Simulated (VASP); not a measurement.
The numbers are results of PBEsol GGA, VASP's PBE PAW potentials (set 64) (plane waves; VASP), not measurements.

VASP input:

**POSCAR**
```
LiRh
1.0
  2.6523000000   0.0000000000   0.0000000000
 -1.3261500000   2.2969590000   0.0000000000
  0.0000000000   0.0000000000   4.3266000000
Li Rh
1 1
Cart
 -0.0013964359  -0.0487437669   2.2012529352
  1.3275477621   0.8143960013  -0.0379529352
```

### KPOINTS
```
K-points
0
Gamma
10 10 5
0 0 0
```

**INCAR**
```
! general
SYSTEM  = LiRh
PREC    = Accurate
ENCUT   = 400
LREAL   = F
LASPH   = T

! electronic loop
EDIFF   = 1E-6
NELM    = 100
ALGO    = Normal
LMAXMIX = 4

! smearing
ISMEAR  = 0
SIGMA   = 0.1

! functional
GGA     = PS

! spin
ISPIN   = 2

! ions
ISIF    = 2

! output
LWAVE   = F
LCHARG  = F
LORBIT  = 11
```

POTCAR, in this order: Li_sv Rh_pv (PBE.64 set). Program: vasp_std. The INCAR's line for the spin-polarised start is left out here.

Output

### OSZICAR
```
       N       E                     dE             d eps       ncg     rms          rms(c)
DAV:   1     0.120508201776E+03    0.12051E+03   -0.95765E+03 14246   0.117E+03
DAV:   2    -0.632932399753E+01   -0.12684E+03   -0.12303E+03 15288   0.336E+02
DAV:   3    -0.110347179476E+02   -0.47054E+01   -0.46236E+01 26106   0.535E+01
DAV:   4    -0.111060465946E+02   -0.71329E-01   -0.71304E-01 15522   0.619E+00
DAV:   5    -0.111071925813E+02   -0.11460E-02   -0.11459E-02 19822   0.577E-01    0.948E+00
DAV:   6    -0.104939769060E+02    0.61322E+00   -0.45058E+00 17520   0.271E+01    0.317E+00
DAV:   7    -0.103351208625E+02    0.15886E+00   -0.50973E-01 16584   0.762E+00    0.145E+00
DAV:   8    -0.103229945552E+02    0.12126E-01   -0.16048E-02 18778   0.116E+00    0.753E-01
DAV:   9    -0.103216311445E+02    0.13634E-02   -0.30226E-03 19156   0.480E-01    0.207E-01
DAV:  10    -0.103215174301E+02    0.11371E-03   -0.45694E-04 18846   0.183E-01    0.621E-02
DAV:  11    -0.103215279251E+02   -0.10495E-04   -0.48214E-05 18608   0.662E-02    0.205E-02
DAV:  12    -0.103215344088E+02   -0.64837E-05   -0.61822E-06 17466   0.233E-02    0.914E-03
DAV:  13    -0.103215355949E+02   -0.11861E-05   -0.12101E-06 13688   0.112E-02    0.367E-03
DAV:  14    -0.103215356230E+02   -0.28022E-07   -0.17051E-07  8940   0.434E-03
   1 F= -.10321536E+02 E0= -.10317484E+02  d E =-.810380E-02  mag=     0.4060
```

File OUTCAR:
```
------------------------ aborting loop because EDIFF is reached ----------------------------------------
  FORCE on cell =-STRESS in cart. coord.  units (eV):
  Direction    XX          YY          ZZ          XY          YZ          ZX
  --------------------------------------------------------------------------------------
  Total       -1.1882842     -0.9415040     -0.4773960     -0.0038560     -0.0384576     -0.0007548
  in kB      -72.2284438    -57.2282036    -29.0179473     -0.2343843     -2.3375996     -0.0458814
  external PRESSURE =     -52.8248649 kB  Pullay stress =       0.0000000 kB
  volume of cell :       26.36
      direct lattice vectors                 reciprocal lattice vectors
     2.652300000  0.000000000  0.000000000     0.377031256  0.217679114  0.000000000
    -1.326150000  2.296959000  0.000000000     0.000000000  0.435358228  0.000000000
     0.000000000  0.000000000  4.326600000     0.000000000  0.000000000  0.231128369
 POSITION                                       TOTAL-FORCE (eV/Angst)
 -----------------------------------------------------------------------------------
      1.32475      2.24822      2.20125         0.001636      0.090305     -0.346395
      1.32755      0.81440      4.28865        -0.001636     -0.090305      0.346395
 -----------------------------------------------------------------------------------
    total drift:                                0.000025     -0.000079     -0.000276
  FREE ENERGIE OF THE ION-ELECTRON SYSTEM (eV)
  ---------------------------------------------------
  free  energy   TOTEN  =       -10.3215356230 eV

  energy  without entropy=      -10.3134318246  energy(sigma->0) =      -10.31748372

 total charge

# of ion       s       p       d       tot
------------------------------------------
    1        2.034   0.083   0.000   2.117
    2        0.441   6.216   7.153  13.810
--------------------------------------------------
tot          2.475   6.299   7.153  15.927

 magnetization (x)

# of ion       s       p       d       tot
------------------------------------------
    1       -0.001  -0.002   0.000  -0.002
    2        0.002   0.013   0.383   0.398
--------------------------------------------------
tot          0.002   0.011   0.383   0.396
```
(Selected blocks of OUTCAR.)

At this cut-off the stress carries a Pulay error, which pulls relaxed volumes low. The run has a spin-polarised start.

The structure comes from a computed database's LiRh entry; how it stands against other phases isn't given here. The cell was not relaxed at this level, atoms are displaced from their ideal sites. The run is one of a series of settings (GGA = PS, POTCAR Li_sv Rh_pv (PBE.64 set) against the base run), some of them coarse on purpose.
